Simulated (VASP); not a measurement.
Input:

```
CELL_PARAMETERS angstrom
      3.78591     0.00000     0.00000
      0.00000     3.78591     0.00000
      0.00000     0.00000     3.78591
ATOMIC_POSITIONS crystal
  Cu 0.50000 0.00000 0.00000
  Cu 0.00000 0.50000 0.00000
  Cu 0.00000 0.00000 0.50000
  N  0.00000 0.00000 0.00000
```

These are PBE GGA with D3 dispersion (Becke-Johnson damping), VASP's PBE PAW potentials (set 64) (plane waves; VASP 6.6.1) values and carry that method's errors. Run with 650 eV cut-off, 5×5×5 Γ-centred mesh, Gaussian smearing of 0.050 eV, potentials Cu N.

Q: Give the elastic stiffness tensor with the ions relaxed (GPa, in the frame of the cell).

A: 
```csv
,xx,yy,zz,yz,xz,xy
xx,270,54.5,54.5,0.0,0.0,0.0
yy,54.5,270,54.5,0.0,0.0,0.0
zz,54.5,54.5,270,0.0,0.0,0.0
yz,0.0,0.0,0.0,20.0,0.0,0.0
xz,0.0,0.0,0.0,0.0,20.0,0.0
xy,0.0,0.0,0.0,0.0,0.0,20.0
```

Q: What does the run give for the Hill bulk modulus, Hill shear modulus, Young's modulus, Poisson's ratio?

A: 
The Hill bulk modulus comes out as 126 GPa and the Hill shear modulus comes out as 42.4 GPa. The Young's modulus is 1140 kbar. The Poisson's ratio comes out as 0.349.

The structure comes from a measured Cu3N entry (Pm-3m) of the Crystallography Open Database, whose conditions weren't checked. It was relaxed first.
